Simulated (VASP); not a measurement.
# TlMoO3 (Pm-3m) in VASP: notebook

One crystal, TlMoO3, is run at these levels: PBEsol; tasks: single point, relaxation of cell and atoms.

Everything below comes from runs of VASP 6.6.1. Logs are shortened: lines on timing, memory, paths and dates and some standing lists are left out, and cuts for length are marked.

## (1) Starting point

It takes space group Pm-3m (No. 221, cubic). The conventional cell has a = 3.962 Å, b = 3.962 Å, c = 3.962 Å, α = 90.00°, β = 90.00°, γ = 90.00°. Tl (site symmetry m-3m) has 12 O at 2.80 Å as nearest neighbours. Mo (site symmetry m-3m) has 6 O at 1.98 Å as nearest neighbours. O (site symmetry 4/mmm) is surrounded by 2 Mo at 1.98 Å.

The cell was built by a generator and needn't be a form met in nature.

## (2) Single point, PBEsol

File INCAR:

```
SYSTEM = TlMoO3
  PREC = Accurate
  ENCUT = 520
  EDIFF = 1E-6
  ISMEAR = -1
  SIGMA = 0.02
  LREAL = .False.
  LASPH = .True.
  NELM = 100
  ALGO = Normal
  ISIF = 2
  LWAVE = .False.
  LCHARG = .False.
  GGA = PS
  NBANDS = 30
```

File KPOINTS:

```
Automatic mesh
0
Gamma
  6 6 6
  0 0 0
```

File POSCAR:

```
TlMoO3
1.0
    3.9622591384      0.0000000000      0.0000000000
    0.0000000000      3.9622591384      0.0000000000
    0.0000000000      0.0000000000      3.9622591384
Tl Mo O
1 1 3
Direct
    0.0000000000      0.0000000000      0.0000000000
    0.5000000000      0.5000000000      0.5000000000
    0.5000000000      0.5000000000      0.0000000000
    0.5000000000      0.0000000000      0.5000000000
    0.0000000000      0.5000000000      0.5000000000
```

Potentials or basis: VASP PAW PBE potentials, release 64 (Tl_d, Mo_sv, O).

Run with:

```console
$ cat potpaw_PBE.64/Tl_d/POTCAR potpaw_PBE.64/Mo_sv/POTCAR potpaw_PBE.64/O/POTCAR > POTCAR
$ mpirun -np 1 vasp_std > vasp.out
```

OUTCAR:

```text
SYSTEM = TlMoO3
   PREC = Accurate
   ENCUT = 520
   EDIFF = 1E-6
   ISMEAR = -1
   LREAL = .False.
   LASPH = .True.
   NELM = 100
   ISIF = 2
   GGA = PS

 ion  position               nearest neighbor table
   1  0.000  0.000  0.000-   3 2.80   4 2.80   5 2.80   4 2.80   5 2.80   3 2.80   5 2.80   5 2.80
                             3 2.80   4 2.80   4 2.80   3 2.80   2 3.43   2 3.43   2 3.43   2 3.43
   2  0.500  0.500  0.500-   3 1.98   4 1.98   5 1.98   3 1.98   4 1.98   5 1.98   1 3.43   1 3.43
                             1 3.43   1 3.43   1 3.43   1 3.43   1 3.43   1 3.43
   3  0.500  0.500  0.000-   2 1.98   2 1.98   1 2.80   1 2.80   1 2.80   1 2.80
   4  0.500  0.000  0.500-   2 1.98   2 1.98   1 2.80   1 2.80   1 2.80   1 2.80
   5  0.000  0.500  0.500-   2 1.98   2 1.98   1 2.80   1 2.80   1 2.80   1 2.80

  LATTYP: Found a simple cubic cell.
 ALAT       =     3.9622591384

  Lattice vectors:

 A1 = (   3.9622591384,   0.0000000000,   0.0000000000)
 A2 = (   0.0000000000,   3.9622591384,   0.0000000000)
 A3 = (   0.0000000000,   0.0000000000,   3.9622591384)

Analysis of symmetry for initial positions (statically):
=====================================================================
 Subroutine PRICEL returns:
 Original cell was already a primitive cell.

 Routine SETGRP: Setting up the symmetry group for a
 simple cubic supercell.

 Subroutine GETGRP returns: Found 48 space group operations
 (whereof 48 operations were pure point group operations)
 out of a pool of 48 trial point group operations.

The static configuration has the point symmetry O_h .

Analysis of symmetry for dynamics (positions and initial velocities):
=====================================================================
 Subroutine PRICEL returns:
 Original cell was already a primitive cell.

 Routine SETGRP: Setting up the symmetry group for a
 simple cubic supercell.

 Subroutine GETGRP returns: Found 48 space group operations
 (whereof 48 operations were pure point group operations)
 out of a pool of 48 trial point group operations.

The dynamic configuration has the point symmetry O_h .

 Subroutine INISYM returns: Found 48 space group operations
 (whereof 48 operations are pure point group operations),
 and found     1 'primitive' translations

----------------------------------------------------------------------------------------

                                     Primitive cell

  volume of cell :      62.2055

  direct lattice vectors                    reciprocal lattice vectors
     3.962259138  0.000000000  0.000000000     0.252381272  0.000000000  0.000000000
     0.000000000  3.962259138  0.000000000     0.000000000  0.252381272  0.000000000
     0.000000000  0.000000000  3.962259138     0.000000000  0.000000000  0.252381272

  length of vectors
     3.962259138  3.962259138  3.962259138     0.252381272  0.252381272  0.252381272

  position of ions in fractional coordinates (direct lattice)
     0.000000000  0.000000000  0.000000000
     0.500000000  0.500000000  0.500000000
     0.500000000  0.500000000  0.000000000
     0.500000000  0.000000000  0.500000000
     0.000000000  0.500000000  0.500000000

  ion indices of the primitive-cell ions
   primitive index   ion index
                 1           1
                 2           2
                 3           3
                 4           4
                 5           5

----------------------------------------------------------------------------------------

 KPOINTS: Automatic mesh

Automatic generation of k-mesh.
 Grid dimensions read from file:
 generate k-points for:    6    6    6

 Generating k-lattice:

  Cartesian coordinates                     Fractional coordinates (reciprocal lattice)
     0.042063545  0.000000000  0.000000000     0.166666667  0.000000000  0.000000000
     0.000000000  0.042063545  0.000000000     0.000000000  0.166666667  0.000000000
     0.000000000  0.000000000  0.042063545     0.000000000  0.000000000  0.166666667

  Length of vectors
     0.042063545  0.042063545  0.042063545

  Shift w.r.t. Gamma in fractional coordinates (k-lattice)
     0.000000000  0.000000000  0.000000000

 Subroutine IBZKPT returns following result:
 ===========================================

 Found     20 irreducible k-points:

 Following reciprocal coordinates:
            Coordinates               Weight
  0.000000  0.000000  0.000000      1.000000
  0.166667  0.000000  0.000000      6.000000
  0.333333  0.000000  0.000000      6.000000
  0.500000  0.000000  0.000000      3.000000
  0.166667  0.166667  0.000000     12.000000
  0.333333  0.166667  0.000000     24.000000
[... 12 lines left out ...]
  0.500000  0.500000  0.333333      6.000000
  0.500000  0.500000  0.500000      1.000000
   k-points           NKPTS =     20   k-points in BZ     NKDIM =     20   number of bands    NBANDS=     30
   number of dos      NEDOS =    301   number of ions     NIONS =      5
   total plane-waves  NPLWV =  27000
   dimension x,y,z NGX =    30 NGY =   30 NGZ =   30
   dimension x,y,z NGXF=    60 NGYF=   60 NGZF=   60
   ions per type =               1   1   3
   NGX,Y,Z   is equivalent  to a cutoff of  12.59, 12.59, 12.59 a.u.
   NGXF,Y,Z  is equivalent  to a cutoff of  25.17, 25.17, 25.17 a.u.
 SYSTEM =  TlMoO3
   PREC   = accura    normal or accurate (medium, high low for compatibility)
   ISTART =      0    job   : 0-new  1-cont  2-samecut
   ICHARG =      2    charge: 1-file 2-atom 10-const
   ISPIN  =      1    spin polarized calculation?
   LNONCOLLINEAR =      F non collinear calculations
   LSORBIT =      F    spin-orbit coupling
   LASPH  =      T    aspherical Exc in radial PAW
   ENCUT  =  520.0 eV  38.22 Ry    6.18 a.u.   7.37  7.37  7.37*2*pi/ulx,y,z
   NELM   =    100;   NELMIN=  2; NELMDL= -5     # of ELM steps
   EDIFF  = 0.1E-05   stopping-criterion for ELM
   LREAL  =      F    real-space projection
   EDIFFG = 0.1E-04   stopping-criterion for IOM
   NSW    =      0    number of steps for IOM
   IBRION =     -1    ionic relax: 0-MD 1-quasi-New 2-CG
   NFREE  =      0    steps in history (QN), initial steepest desc. (CG)
   ISIF   =      2    stress and relaxation
   ISYM   =      2    0-nonsym 1-usesym 2-fastsym
   POTIM  = 0.5000    time-step for ionic-motion
   TEBEG  =    0.0;   TEEND  =   0.0 temperature during run
   PSTRESS=    0.0 pullay stress
   NELECT =      45.0000    total number of electrons
   NUPDOWN=      -1.0000    fix difference up-down
   EMIN   =  10.00;   EMAX   =-10.00  energy-range for DOS
   EFERMI =   0.00;   METHOD = LEGACY
   ISMEAR =    -1;   SIGMA  =   0.02  broadening in eV -4-tet -1-fermi 0-gaus
   EFERMI_NEDOS =   21; number of points for ismear=-14 and -15
   IALGO  =     38    algorithm
   IMIX   =      4    mixing-type and parameters
     AMIX     =   0.40;   BMIX     =  1.00
     AMIX_MAG =   1.60;   BMIX_MAG =  1.00
  volume/ion in A,a.u.               =      12.44        83.96
  Fermi-wavevector in a.u.,A,eV,Ry     =   1.469612  2.777165 29.385325  2.159760
  Thomas-Fermi vector in A             =   2.584969
   LORBIT       =      0    0 simple, 1 ext, 2 COOP (PROOUT), +10 PAW based schemes
   GGA     = PS    functional components
   LHFCALC =     F    Hartree Fock is set to
   AEXX    =    0.0000 exact exchange contribution
   IVDW    =     0    specifies the selected vdW correction
   LEPSILON=     F    determine dielectric tensor
   LRPA    =     F    only Hartree local field effects (RPA)
 non-spin polarized calculation
  energy-cutoff  :      520.00
  volume of cell :       62.21
 maximum number of plane-waves:      1743
 NGX is ok and might be reduce to    30
   NGX = 15   NGY = 15   NGZ = 15

 number of electron      44.9999995 magnetization

 Free energy of the ion-electron system (eV)
  ---------------------------------------------------
  ext. energy  EPLUGINS =         0.00000000
  ---------------------------------------------------
  free energy    TOTEN  =       -38.05602631 eV

  energy without entropy =      -38.05283211  energy(sigma->0) =      -38.05442921

 E-fermi :   7.4626     XC(G=0): -12.0296

 val. band max:        7.3547350297   @ k =   0.5000   0.1667   0.1667
 cond. band min:       7.4920096803   @ k =   0.3333   0.1667   0.1667
 fundamental gap:      0.1372746506
 Fermi energy:         7.4625773639

 k-point     1 :       0.0000    0.0000    0.0000
  band No.  band energies     occupation
      1     -55.2299      2.00000
      2     -29.3487      2.00000
      3     -29.3487      2.00000
      4     -29.3487      2.00000
      5     -12.1866      2.00000
      6     -11.3957      2.00000
[... 22 lines left out ...]
     29      15.5585      0.00000
     30      15.5585      0.00000

 k-point     2 :       0.1667    0.0000    0.0000
  band No.  band energies     occupation
      1     -55.2296      2.00000
      2     -29.3673      2.00000
      3     -29.3480      2.00000
      4     -29.3480      2.00000
      5     -12.0747      2.00000
      6     -11.3845      2.00000
[... 22 lines left out ...]
     29      15.3435      0.00000
     30      15.3435      0.00000

 k-point     3 :       0.3333    0.0000    0.0000
  band No.  band energies     occupation
      1     -55.2289      2.00000
      2     -29.4042      2.00000
      3     -29.3466      2.00000
      4     -29.3466      2.00000
      5     -11.9035      2.00000
      6     -11.3631      2.00000
[... 22 lines left out ...]
     29      14.9304      0.00000
     30      14.9304      0.00000

 k-point     4 :       0.5000    0.0000    0.0000
  band No.  band energies     occupation
      1     -55.2286      2.00000
      2     -29.4225      2.00000
      3     -29.3459      2.00000
      4     -29.3459      2.00000
      5     -11.8402      2.00000
      6     -11.3521      2.00000
[... 484 lines left out ...]
     29      14.1927      0.00000
     30      14.7979      0.00000

 k-point    19 :       0.5000    0.5000    0.3333
  band No.  band energies     occupation
      1     -55.2264      2.00000
      2     -29.4166      2.00000
      3     -29.4166      2.00000
      4     -29.3978      2.00000
      5     -10.8932      2.00000
      6     -10.6213      2.00000
[... 22 lines left out ...]
     29      14.3133      0.00000
     30      15.2792      0.00000

 k-point    20 :       0.5000    0.5000    0.5000
  band No.  band energies     occupation
      1     -55.2260      2.00000
      2     -29.4158      2.00000
      3     -29.4158      2.00000
      4     -29.4158      2.00000
      5     -10.6211      2.00000
      6     -10.6211      2.00000
[... 22 lines left out ...]
     29      15.2803      0.00000
     30      15.2803      0.00000

------------------------ aborting loop because EDIFF is reached ----------------------------------------

  FORCE on cell =-STRESS in cart. coord.  units (eV):
  Direction    XX          YY          ZZ          XY          YZ          ZX
  --------------------------------------------------------------------------------------
  -------------------------------------------------------------------------------------
  Total        0.0794318      0.0794318      0.0794318      0.0000000      0.0000000     -0.0000000
  in kB        2.0458609      2.0458609      2.0458609      0.0000000      0.0000000     -0.0000000
  external PRESSURE =       2.0458609 kB  Pullay stress =       0.0000000 kB

 VOLUME and BASIS-vectors are now :
 -----------------------------------------------------------------------------
  energy-cutoff  :      520.00
  volume of cell :       62.21
      direct lattice vectors                 reciprocal lattice vectors
     3.962259138  0.000000000  0.000000000     0.252381272  0.000000000  0.000000000
     0.000000000  3.962259138  0.000000000     0.000000000  0.252381272  0.000000000
     0.000000000  0.000000000  3.962259138     0.000000000  0.000000000  0.252381272

 POSITION                                       TOTAL-FORCE (eV/Angst)
 -----------------------------------------------------------------------------------
      0.00000      0.00000      0.00000         0.000000      0.000000      0.000000
      1.98113      1.98113      1.98113         0.000000      0.000000      0.000000
      1.98113      1.98113      0.00000         0.000000      0.000000      0.000000
      1.98113      0.00000      1.98113         0.000000      0.000000      0.000000
      0.00000      1.98113      1.98113         0.000000      0.000000      0.000000
 -----------------------------------------------------------------------------------
    total drift:                                0.000000      0.000000     -0.000000

  FREE ENERGIE OF THE ION-ELECTRON SYSTEM (eV)
  ---------------------------------------------------
  free  energy   TOTEN  =       -38.0560263136 eV

  energy  without entropy=      -38.0528321077  energy(sigma->0) =      -38.05442921
```

Run time: 16 s. Hardware: 1 thread of Intel Xeon 6975P-C (Granite Rapids), shared host; peak memory 0.19 GiB.

What came out:

```
Free energy            : -38.0560 eV
Pressure               : 0.2 GPa
Band gap on the k mesh : none (metal or under the smearing width)
```

Levels at points of the mesh, in eV from the Fermi level:
```
           k point  band 20  band 21  band 22  band 23  band 24  band 25
(0.00, 0.00, 0.00)    -3.00    -3.00    -3.00    -1.28    -1.28    -1.28
(0.50, 0.00, 0.00)    -2.88    -2.88    -1.31    -0.26     1.31     1.31
(0.50, 0.50, 0.00)    -3.93    -2.07    -1.36     1.34     1.34     2.45
(0.50, 0.50, 0.50)    -2.15    -2.15    -2.15     2.12     2.12     2.12
```

Caveat: the PAW data sets were made with another functional, which shifts forces and pressure a little; an odd number of electrons without spin polarisation forces a metal; a magnetic or distorted state may lie lower. The run has no spin-orbit coupling, so splittings on Tl are missing.

## (3) Single point, PBEsol

File INCAR:

```
SYSTEM = TlMoO3
ALGO = Normal ; EDIFF = 1E-7
ENCUT = 520 ; GGA = PS
ISIF = 2 ; ISMEAR = 0
LASPH = .True. ; LCHARG = .False.
LREAL = .False. ; LWAVE = .False.
NBANDS = 30 ; NELM = 60
PREC = Accurate ; SIGMA = 0.08
```

File KPOINTS:

```
k-points
0
Gamma
  6 6 6
  0 0 0
```

Edit POSCAR of step 2 so:

```diff
@@ -2,5 +2,5 @@
 1.0
-    3.9622591384      0.0000000000      0.0000000000
-    0.0000000000      3.9622591384      0.0000000000
-    0.0000000000      0.0000000000      3.9622591384
+    0.0000000000     -3.9622591400      0.0000000000
+    0.0000000000      0.0000000000      3.9622591400
+   -3.9622591400      0.0000000000      0.0000000000
 Tl Mo O
```

Potentials or basis: VASP PAW PBE potentials, release 64 (Tl_d, Mo_sv, O).

Run with:

```console
$ cat potpaw_PBE.64/Tl_d/POTCAR potpaw_PBE.64/Mo_sv/POTCAR potpaw_PBE.64/O/POTCAR > POTCAR
$ mpirun -np 1 vasp_std > vasp.out
```

Wall time 19 s (1 thread of Intel Xeon 6975P-C (Granite Rapids), shared host); peak memory 0.19 GiB.

Results (log left out):

| Quantity | Value |
| --- | --- |
| Free energy | -38.0579 eV |
| Pressure | 0.2 GPa |
| Band gap on the k mesh | none (metal or under the smearing width) |

Levels at points of the mesh, in eV from the Fermi level:
| k point | band 19 | band 20 | band 21 | band 22 | band 23 | band 24 | band 25 | band 26 |
| --- | --- | --- | --- | --- | --- | --- | --- | --- |
| (0.00, 0.00, 0.00) | -3.25 | -2.98 | -2.98 | -2.98 | -1.26 | -1.26 | -1.26 | 2.16 |
| (0.50, 0.00, 0.00) | -3.24 | -2.86 | -2.86 | -1.29 | -0.24 | 1.33 | 1.33 | 2.16 |
| (0.50, 0.50, 0.00) | -4.40 | -3.91 | -2.05 | -1.34 | 1.36 | 1.36 | 2.47 | 3.57 |
| (0.50, 0.50, 0.50) | -3.60 | -2.13 | -2.13 | -2.13 | 2.13 | 2.13 | 2.13 | 6.72 |

Caveat: the PAW data sets were made with another functional, which shifts forces and pressure a little; an odd number of electrons without spin polarisation forces a metal; a magnetic or distorted state may lie lower. Spin-orbit coupling is left out, which matters for the levels of Tl.

## (4) Relaxation of cell and atoms, PBEsol

This run uses another cell than the first one, of 13.87 Å³/atom, 1.115 times its volume.

File INCAR:

```
SYSTEM = TlMoO3
PREC = Accurate ; ENCUT = 600
EDIFF = 1E-6 ; ISMEAR = -1
SIGMA = 0.02 ; LREAL = .False.
LASPH = .True. ; NELM = 80
ALGO = Normal ; ISIF = 3
LWAVE = .False. ; LCHARG = .False.
GGA = PS ; IBRION = 2
NSW = 100 ; EDIFFG = -0.01
```

File KPOINTS:

```
regular mesh
0
Gamma
  6 6 6
  0 0 0
```

Edit POSCAR of step 3 so:

```diff
@@ -2,5 +2,5 @@
 1.0
-    0.0000000000     -3.9622591400      0.0000000000
-    0.0000000000      0.0000000000      3.9622591400
-   -3.9622591400      0.0000000000      0.0000000000
+    4.1085000000      0.0000000000      0.0000000000
+    0.0000000000      4.1085000000      0.0000000000
+    0.0000000000      0.0000000000      4.1085000000
 Tl Mo O
```

Run with:

```console
$ cat potpaw_PBE.64/Tl_d/POTCAR potpaw_PBE.64/Mo_sv/POTCAR potpaw_PBE.64/O/POTCAR > POTCAR
$ mpirun -np 1 vasp_std > vasp.out
```

Wall time 66 s (1 thread of Intel Xeon 6975P-C (Granite Rapids), shared host); peak memory 0.24 GiB.

Results (log left out):

```yaml
Free_energy: -38.0775 eV
Relaxed_volume: 12.45 Å³/atom
Relaxed_cell: a = 3.963 Å, b = 3.963 Å, c = 3.963 Å, α = 90.00°, β = 90.00°, γ = 90.00°
Space_group_after_relaxing_to_0.05_Å: Pm-3m (No. 221)
Energy_gained_by_relaxing: 85.7 meV/atom
Ionic_steps: 4
Pressure_after_relaxing: -0.1 GPa
Band_gap_on_the_k_mesh: none (metal or under the smearing width)
```

The path:
```tsv
step	energy change (eV)	largest force (eV/Å)	pressure (GPa)	volume (Å³)
1	0.0000	0.0000	-17.33	69.35
2	0.1785	0.0000	31.63	55.35
3	-0.4282	0.0000	-0.54	62.38
4	-0.4285	0.0000	-0.12	62.24
```

Final structure:
```
Tl Mo O
1.0
     3.96298    0.00000    0.00000
     0.00000    3.96298    0.00000
     0.00000    0.00000    3.96298
Tl Mo O
1 1 3
Direct
  0.00000 0.00000 0.00000
  0.50000 0.50000 0.50000
  0.50000 0.50000 0.00000
  0.50000 0.00000 0.50000
  0.00000 0.50000 0.50000
```

Levels at points of the mesh, in eV from the Fermi level:
| k point | band 19 | band 20 | band 21 | band 22 | band 23 | band 24 | band 25 | band 26 |
| --- | --- | --- | --- | --- | --- | --- | --- | --- |
| (0.00, 0.00, 0.00) | -3.27 | -3.00 | -3.00 | -3.00 | -1.27 | -1.27 | -1.27 | 2.13 |
| (0.50, 0.00, 0.00) | -3.26 | -2.88 | -2.88 | -1.31 | -0.27 | 1.31 | 1.31 | 2.14 |
| (0.50, 0.50, 0.00) | -4.42 | -3.93 | -2.07 | -1.36 | 1.34 | 1.34 | 2.45 | 3.55 |
| (0.50, 0.50, 0.50) | -3.62 | -2.15 | -2.15 | -2.15 | 2.11 | 2.11 | 2.11 | 6.70 |

Caveat: the PAW data sets were made with another functional, which shifts forces and pressure a little; an odd number of electrons without spin polarisation forces a metal; a magnetic or distorted state may lie lower. Spin-orbit coupling is left out, which matters for the levels of Tl.

## (5) Summary

| task | cell | cutoff (eV) | smearing | gap on the mesh (eV) | pressure (GPa) |
| --- | --- | --- | --- | --- | --- |
| single point | Pm-3m, 12.44 Å³/atom | 520 | fermi-dirac 0.02 eV | none | 0.2 |
| single point | Pm-3m, 12.44 Å³/atom | 520 | gaussian 0.08 eV | none | 0.2 |
| relaxation of cell and atoms | relaxed | 600 | fermi-dirac 0.02 eV | none | -0.1 |

Alike in all rows: level PBEsol; potentials or basis VASP PAW PBE potentials, release 64 (Tl_d, Mo_sv, O); no spin polarisation; k mesh 6 × 6 × 6.

Caveats: the PAW data sets were made with another functional, which shifts forces and pressure a little; an odd number of electrons without spin polarisation forces a metal; a magnetic or distorted state may lie lower.

Total energies depend on the potentials used, so only differences within one code and one set of settings carry meaning.
